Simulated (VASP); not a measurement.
Level of theory: MS2 meta-GGA, VASP's PBE PAW potentials (set 64) (plane waves; VASP 6.6.1).

VASP ran on this input.

File POSCAR:
```
BN
1
    1.2701112411    -2.1998974187    -0.0000000000
    1.2701112411     2.1998974187    -0.0000000000
    0.0000000000    -0.0000000000     4.2014259852
B N
2 2
Direct
  0.6666670000   0.3333330000   0.5002118906
  0.3333330000   0.6666670000   0.0002118906
  0.6666670000   0.3333330000   0.8747881094
  0.3333330000   0.6666670000   0.3747881094
```

File KPOINTS_OPT:
```
k-points along high-symmetry lines
6
Line-mode
Reciprocal
  0.000000   0.000000   0.000000 ! GAMMA
 -0.000000   0.500000   0.000000 ! M

 -0.000000   0.500000   0.000000 ! M
 -0.333333   0.666667   0.000000 ! K

 -0.333333   0.666667   0.000000 ! K
  0.000000   0.000000   0.000000 ! GAMMA

  0.000000   0.000000   0.000000 ! GAMMA
  0.000000   0.000000   0.500000 ! A

  0.000000   0.000000   0.500000 ! A
 -0.000000   0.500000   0.500000 ! L

 -0.000000   0.500000   0.500000 ! L
 -0.333333   0.666667   0.500000 ! H

 -0.333333   0.666667   0.500000 ! H
  0.000000   0.000000   0.500000 ! A

 -0.000000   0.500000   0.500000 ! L
 -0.000000   0.500000   0.000000 ! M

 -0.333333   0.666667   0.500000 ! H
 -0.333333   0.666667   0.000000 ! K
```

### KPOINTS
```
Automatic mesh
0
Gamma
11 11 6
0 0 0
```

INCAR:
```
SYSTEM = BN
PREC = Accurate; ENCUT = 520; LREAL = .False.
LASPH = .True.
EDIFF = 1E-7; NELM = 100; ALGO = Normal
LMIXTAU = .True.
ISMEAR = -5
METAGGA = MS2
ISIF = 2
LWAVE = .False.; LCHARG = .False.; LORBIT = 11
NEDOS = 601
LEFG = .True.
```

POTCAR, in this order: B N (PBE.64 set). Program: vasp_std.

The run wrote:

File OSZICAR:
```
       N       E                     dE             d eps       ncg     rms          rms(c)
DAV:   1     0.136284097492E+02    0.13628E+02   -0.82979E+03  1536   0.123E+03
DAV:   2    -0.670680229769E+02   -0.80696E+02   -0.75846E+02  2164   0.259E+02
DAV:   3    -0.695784006863E+02   -0.25104E+01   -0.24988E+01  2044   0.469E+01
DAV:   4    -0.695931616678E+02   -0.14761E-01   -0.14748E-01  1896   0.371E+00
DAV:   5    -0.695933358452E+02   -0.17418E-03   -0.17411E-03  1984   0.352E-01    0.900E+00
DAV:   6    -0.400113015262E+02    0.29582E+02   -0.86545E+00  1768   0.285E+01    0.455E+00
DAV:   7    -0.418609003665E+02   -0.18496E+01   -0.26618E+00  1544   0.215E+01    0.363E+00
DAV:   8    -0.421669158500E+02   -0.30602E+00   -0.12240E+00  1904   0.133E+01    0.155E+00
DAV:   9    -0.422678595541E+02   -0.10094E+00   -0.32015E-01  1572   0.848E+00    0.703E-01
DAV:  10    -0.423244899762E+02   -0.56630E-01   -0.11082E-01  1584   0.434E+00    0.201E-01
DAV:  11    -0.423418068167E+02   -0.17317E-01   -0.18859E-02  1668   0.188E+00    0.143E-01
DAV:  12    -0.423426589664E+02   -0.85215E-03   -0.28750E-03  1920   0.580E-01    0.504E-02
DAV:  13    -0.423434781737E+02   -0.81921E-03   -0.57756E-04  1796   0.284E-01    0.273E-02
DAV:  14    -0.423433505275E+02    0.12765E-03   -0.43951E-05  1788   0.989E-02    0.671E-03
DAV:  15    -0.423435498599E+02   -0.19933E-03   -0.11606E-05  1800   0.484E-02    0.409E-03
DAV:  16    -0.423434391965E+02    0.11066E-03   -0.46250E-06  1732   0.316E-02    0.137E-03
DAV:  17    -0.423434719396E+02   -0.32743E-04   -0.39069E-07  1928   0.791E-03    0.853E-04
DAV:  18    -0.423434687577E+02    0.31819E-05   -0.25721E-08   972   0.243E-03    0.211E-04
DAV:  19    -0.423434702304E+02   -0.14727E-05   -0.15338E-08   888   0.182E-03    0.572E-05
DAV:  20    -0.423434693978E+02    0.83264E-06   -0.19788E-09   840   0.576E-04    0.350E-05
DAV:  21    -0.423434699568E+02   -0.55904E-06   -0.47655E-10   816   0.225E-04    0.567E-05
DAV:  22    -0.423434698013E+02    0.15555E-06   -0.11593E-10   808   0.165E-04    0.316E-05
DAV:  23    -0.423434697579E+02    0.43408E-07   -0.26705E-11   792   0.551E-05
   1 F= -.42343470E+02 E0= -.42343470E+02  d E =0.000000E+00
       N       E                     dE             ncg
```

**OUTCAR**
```
------------------------ aborting loop because EDIFF is reached ----------------------------------------
  FORCE on cell =-STRESS in cart. coord.  units (eV):
  Direction    XX          YY          ZZ          XY          YZ          ZX
  --------------------------------------------------------------------------------------
  Total       -0.0029225     -0.0029225     -0.0000330      0.0000000      0.0000000      0.0000000
  in kB       -0.1994311     -0.1994311     -0.0022514      0.0000000      0.0000000      0.0000000
  external PRESSURE =      -0.1337045 kB  Pullay stress =       0.0000000 kB
  volume of cell :       23.48
      direct lattice vectors                 reciprocal lattice vectors
     1.270111241 -2.199897419  0.000000000     0.393666306 -0.227283325  0.000000000
     1.270111241  2.199897419  0.000000000     0.393666306  0.227283325  0.000000000
     0.000000000  0.000000000  4.201425985     0.000000000  0.000000000  0.238014427
  FREE ENERGIE OF THE ION-ELECTRON SYSTEM (eV)
  ---------------------------------------------------
  free  energy   TOTEN  =       -42.3434697579 eV

  energy  without entropy=      -42.3434697579  energy(sigma->0) =      -42.34346976

 total charge

# of ion       s       p       d       tot
------------------------------------------
    1        0.682   1.359   0.000   2.041
    2        0.682   1.359   0.000   2.041
    3        1.232   2.802   0.000   4.034
    4        1.232   2.802   0.000   4.034
--------------------------------------------------
tot          3.826   8.322   0.000  12.148

 Electric field gradients after diagonalization (V/A^2)
 (convention: |V_zz| > |V_xx| > |V_yy|)
----------------------------------------------------------------------
 ion       V_xx      V_yy      V_zz     asymmetry (V_yy - V_xx)/ V_zz
----------------------------------------------------------------------
   1      -0.447    -0.447     0.894       0.000
   2      -0.447    -0.447     0.894       0.000
   3      -2.582    -2.580     5.162       0.000
   4      -2.582    -2.580     5.162       0.000
```
(Selected blocks of OUTCAR.)

### OUTCAR
```
 val. band max:        7.4006098199   @ k =   0.0000   0.0000   0.0000

 cond. band min:      13.2680579911   @ k =   0.3636   0.2727   0.0000


 Fermi energy:         7.4479414919

 k-point     1 :       0.0000    0.0000    0.0000
  band No.  band energies     occupation
      1     -13.9608      2.00000
      2      -9.8257      2.00000
      3      -3.7422      2.00000
      4       5.2193      2.00000
      5       5.2193      2.00000
      6       7.1303      2.00000
      7       7.4006      2.00000
      8       7.4006      2.00000
      9      16.6754      0.00000
     10      16.6755      0.00000
     11      16.9082      0.00000
     12      17.7694      0.00000

 k-point     2 :       0.0909    0.0000    0.0000
  band No.  band energies     occupation
      1     -13.7772      2.00000
      2      -9.6868      2.00000
      3      -3.5593      2.00000
      4       4.3873      2.00000
      5       4.8866      2.00000
      6       6.6983      2.00000
      7       6.9533      2.00000
      8       7.2081      2.00000
      9      16.2852      0.00000
     10      17.0537      0.00000
     11      17.2462      0.00000
     12      18.3844      0.00000

 k-point     3 :       0.1818    0.0000    0.0000
  band No.  band energies     occupation
      1     -13.2346      2.00000
      2      -9.2952      2.00000
      3      -3.0191      2.00000
      4       2.4451      2.00000
      5       4.1279      2.00000
      6       5.0143      2.00000
      7       6.4134      2.00000
      8       6.6975      2.00000
      9      15.7312      0.00000
     10      17.6757      0.00000
     11      17.9069      0.00000
     12      19.2897      0.00000

 k-point     4 :       0.2727   -0.0000    0.0000
  band No.  band energies     occupation
      1     -12.3624      2.00000
      2      -8.7516      2.00000
      3      -2.1547      2.00000
      4       0.2525      2.00000
      5       2.9865      2.00000
      6       3.3193      2.00000
...
```

The compound is BN in the wurtzite structure, a metastable high-pressure form. It was relaxed first. The band edges printed above are those of the 11×11×6 mesh, which misses K. On the k-point path the conduction band minimum lies at K, at 13.09 eV, which makes the indirect gap 5.69 eV.
